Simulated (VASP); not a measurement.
VASP runs on Ga₄Ti₂Y (space group I4/mmm) share one base input (PBEsol GGA, plane waves, VASP's PBE PAW potentials (set 64)) and change the settings named in each case.

### INCAR
```
SYSTEM  =  Y(TiGa2)2
PREC  =  Accurate; ENCUT  =  300; LREAL  =  F
LASPH  =  T
EDIFF  =  1E-6; NELM  =  100; ALGO  =  Normal
LMAXMIX  =  4
ISMEAR  =  0; SIGMA  =  0.136
GGA  =  PS
ISIF  =  2
LWAVE  =  F; LCHARG  =  F
```

**KPOINTS**
```
Regular mesh
0
G
  5 5 5
```

### POSCAR
```
Y(TiGa2)2
1
   -3.3929240000     3.3929240000     2.7404560000
    3.3929240000    -3.3929240000     2.7404560000
    3.3929240000     3.3929240000    -2.7404560000
Y Ti Ga
1 2 4
Direct
  0.0000000000   0.0000000000   0.0000000000
  0.7500000000   0.2500000000   0.5000000000
  0.2500000000   0.7500000000   0.5000000000
  0.3034900000   0.6965100000   0.0000000000
  0.6965100000   0.3034900000   0.0000000000
  0.6965100000   0.6965100000   0.3930200000
  0.3034900000   0.3034900000   0.6069800000
```

POTCAR, in this order: Y_sv Ti_sv Ga_d (PBE.64 set). Program: vasp_std.

| change | E(σ→0) (eV/atom) | pressure (GPa) | largest force (eV/Å) | −TS (eV) |
|---|---|---|---|---|
| base run | -5.8525 | -4.94 | 0.049 | -0.0539 |
| GGA removed, POTCAR Y_sv Ti_sv Ga_d (LDA.64 set) | -6.0726 | ___ | ___ | ___ |
| GGA_COMPAT = .FALSE., LNONCOLLINEAR = .TRUE., LSORBIT = .TRUE., MAGMOM = 0.0 0.0 0.0 0.0 0.0 0.0 0.0 0.0 0.0 0.0 0.0 0.0 0.0 0.0 0.0 0.0 0.0 0.0 0.0 0.0 0.0, program vasp_ncl | -5.8646 | -4.98 | 0.049 | -0.0539 |
| KPOINTS 1×1×1 Γ-centred mesh | -5.7799 | -8.11 | 1.355 | -0.0929 |

### Question
Fill in the missing entries.

### Answer

- GGA removed, POTCAR Y_sv Ti_sv Ga_d (LDA.64 set), pressure (GPa): -8.03
- GGA removed, POTCAR Y_sv Ti_sv Ga_d (LDA.64 set), largest force (eV/Å): 0.069
- GGA removed, POTCAR Y_sv Ti_sv Ga_d (LDA.64 set), −TS (eV): -0.0542

Energies of different potentials or functionals have different zeros.  At 300 eV the pressure can carry a Pulay error.

Left out are runs that ran out of time, are held back, or changed the cell or the kind of run, fixed moments of cells without a moment, rows past the twelfth, gaps on odd meshes, pressures of charged cells and columns that move by less than the noise.

The structure comes from a computed database's Ga4Ti2Y entry (I4/mmm); how it stands against other phases isn't given here. The cell was not relaxed at this level, its lattice was scaled by up to 2.5 %.
